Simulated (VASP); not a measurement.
Computed with PBEsol GGA, VASP's PBE PAW potentials (set 64) (plane waves; VASP).

A VASP calculation is set up with these files.

INCAR:
```
SYSTEM  =  GaSe
PREC  =  Accurate; ENCUT  =  400; LREAL  =  .FALSE.
LASPH  =  .TRUE.; ICHARG  =  11
EDIFF  =  1E-7; NELM  =  100; ALGO  =  Normal
LMAXMIX  =  4
ISMEAR  =  0; SIGMA  =  0.05
GGA  =  PS
LWAVE  =  .FALSE.; LCHARG  =  .FALSE.; LORBIT  =  11
```

**KPOINTS**
```
k-points along high-symmetry lines
10
Line-mode
Reciprocal
  0.000000   0.000000   0.000000 ! GAMMA
  0.500000   0.000000   0.000000 ! M

  0.500000   0.000000   0.000000 ! M
  0.333333   0.333333   0.000000 ! K

  0.333333   0.333333   0.000000 ! K
  0.000000   0.000000   0.000000 ! GAMMA

  0.000000   0.000000   0.000000 ! GAMMA
  0.000000   0.000000   0.500000 ! A

  0.000000   0.000000   0.500000 ! A
  0.500000   0.000000   0.500000 ! L

  0.500000   0.000000   0.500000 ! L
  0.333333   0.333333   0.500000 ! H

  0.333333   0.333333   0.500000 ! H
  0.000000   0.000000   0.500000 ! A

  0.500000   0.000000   0.500000 ! L
  0.500000   0.000000   0.000000 ! M

  0.333333   0.333333   0.500000 ! H
  0.333333   0.333333   0.000000 ! K
```

File POSCAR:
```
GaSe
1
    3.7430572862    -0.0000000000    -0.0000000000
   -1.8715286431     3.2415827956     0.0000000000
    0.0000000000     0.0000000000    16.4887767687
Ga Se
4 4
Direct
  0.0000000000   0.0000000000   0.0736022929
  0.0000000000   0.0000000000   0.9263977071
  0.6666670000   0.3333330000   0.4264129359
  0.6666670000   0.3333330000   0.5735870641
  0.6666670000   0.3333330000   0.8551724177
  0.6666670000   0.3333330000   0.1448275823
  0.3333330000   0.6666670000   0.6448168546
  0.3333330000   0.6666670000   0.3551831454
```

POTCAR, in this order: Ga_d Se (PBE.64 set). Program: vasp_std. Read from the step before: CHGCAR.

The resulting files:

**OSZICAR**
```
       N       E                     dE             d eps       ncg     rms          rms(c)
DAV:   1     0.657081485815E+03    0.65708E+03   -0.30233E+04  8624   0.202E+03
DAV:   2     0.803031366705E+02   -0.57678E+03   -0.56166E+03  8767   0.549E+02
DAV:   3    -0.235409258788E+02   -0.10384E+03   -0.99576E+02  9811   0.166E+02
DAV:   4    -0.304913790349E+02   -0.69505E+01   -0.68732E+01  9526   0.445E+01
DAV:   5    -0.307670286059E+02   -0.27565E+00   -0.27488E+00 10207   0.822E+00
DAV:   6    -0.307766512076E+02   -0.96226E-02   -0.96208E-02 11531   0.155E+00
DAV:   7    -0.307768289363E+02   -0.17773E-03   -0.17771E-03 11786   0.183E-01
DAV:   8    -0.307768316711E+02   -0.27348E-05   -0.27348E-05 11607   0.243E-02
DAV:   9    -0.307768317231E+02   -0.51974E-07   -0.51961E-07  8797   0.303E-03
   1 F= -.30776832E+02 E0= -.30776832E+02  d E =-.336397E-12
```

**OUTCAR**
```
 val. band max:        2.9488377380   @ k =   0.0000   0.0000   0.0000

 cond. band min:       4.0578725205   @ k =   0.0000   0.0000   0.0000



 k-point     1 :       0.0000    0.0000    0.0000
  band No.  band energies     occupation
      1     -12.0380      2.00000
      2     -12.0236      2.00000
      3     -11.9062      2.00000
      4     -11.9062      2.00000
      5     -11.8920      2.00000
      6     -11.8920      2.00000
      7     -11.8411      2.00000
      8     -11.8411      2.00000
      9     -11.8405      2.00000
     10     -11.8405      2.00000
     11     -11.8271      2.00000
     12     -11.8271      2.00000
     13     -11.8263      2.00000
     14     -11.8263      2.00000
     15     -11.6983      2.00000
     16     -11.6820      2.00000
     17     -11.6807      2.00000
     18     -11.6807      2.00000
     19     -11.6666      2.00000
     20     -11.6666      2.00000
     21     -11.1728      2.00000
     22     -11.0516      2.00000
     23     -10.9303      2.00000
     24     -10.8026      2.00000
     25      -4.0112      2.00000
     26      -3.7211      2.00000
     27      -1.5498      2.00000
     28      -0.6874      2.00000
     29       1.5562      2.00000
     30       1.7396      2.00000
     31       1.7397      2.00000
     32       1.8035      2.00000
     33       1.8035      2.00000
     34       1.8676      2.00000
     35       1.8676      2.00000
     36       1.9364      2.00000
     37       1.9364      2.00000
     38       2.9488      2.00000
     39       4.0579      0.00000
     40       4.8962      0.00000
     41       5.2968      0.00000
     42       5.3245      0.00000
     43       7.0875      0.00000
     44       7.0903      0.00000
     45       7.1313      0.00000

 k-point     2 :       0.0556    0.0000    0.0000
  band No.  band energies     occupation
      1     -12.0384      2.00000
      2     -12.0239      2.00000
      3     -11.9171      2.00000
      4     -11.9058      2.00000
...
```

The density is held fixed in this step, so its total energy and stress have no physical meaning. Without a dispersion term in the relaxation, distances and binding between the weakly bound layers, chains or molecules are unreliable, and so is what depends on them.

The structure comes from a computed database's GaSe entry (P-6m2); how it stands against other phases isn't given here. It was relaxed first.
